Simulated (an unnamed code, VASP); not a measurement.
**One calculation of TlRuS3, two programs**

```xyz
5
Lattice="4.7133 0.0000 0.0000 0.0000 4.7133 0.0000 0.0000 0.0000 4.7133" Properties=species:S:1:pos:R:3 pbc="T T T"
Tl    2.3566    2.3566    2.3566
Ru    0.0000    0.0000    0.0000
S     2.3566    0.0000    0.0000
S     0.0000    2.3566    0.0000
S     0.0000    0.0000    2.3566
```

Change from the starting cell: species swapped into the NaNiH3 type (Pm-3m, No. 221).

Alike in both runs: functional PBE; k mesh 4 × 4 × 4; occupations gaussian, width 0.1 eV; collinear spin.

The unnamed code relaxed the structure, and its values are those at the end. VASP's run is a single point on that final structure, the one shown.

```csv
,VASP,unnamed code
version,VASP 6.6.1,unnamed code
potentials or method,"VASP PAW PBE potentials, release 64 (Tl_d, Ru_pv, S)","scalar-relativistic, plane waves, PAW"
plane-wave cutoff (eV),520,420
valence electrons in the cell,45,47
```

VASP gave:

| Item | Value |
| --- | --- |
| gap on the k mesh at the Fermi level (eV) | none |
| pressure (GPa) | 0.0 |
| net moment per atom (μB) | 0.00 |

**Question.** Estimate the unnamed code's values.

**Answer.** gap on the k mesh at the Fermi level (eV): none; pressure (GPa): 0.2; net moment per atom (μB): 0.00.

A gap of «none» marks a metal or a gap that the smearing closes. The two sets of potentials don't hold the same shells in valence. The unnamed code warned: «seeded_moment_not_kept».

Spin-orbit coupling is left out, which matters for the levels of Tl.

Cost of the runs:

|  | unnamed code | VASP |
| --- | --- | --- |
| wall time | 9.8 s | not given |
| run on | 1 thread | 1 core |
| processor | Intel Xeon 6975P-C (Granite Rapids) | Intel Xeon 6975P-C (Granite Rapids) |
| launch command | `dft run input.yaml --threads 1 --pin off --max-ram 2048MiB --backend cpu --events-out ev --progress --plain --runs-dir out` | `mpirun -np 1 vasp_std > vasp.out` |

Each run was timed once on a shared host, so it is rough. The unnamed code's time covers its whole relaxation, of 4 steps. The unnamed code was a development build. These times show the scale of the cost.
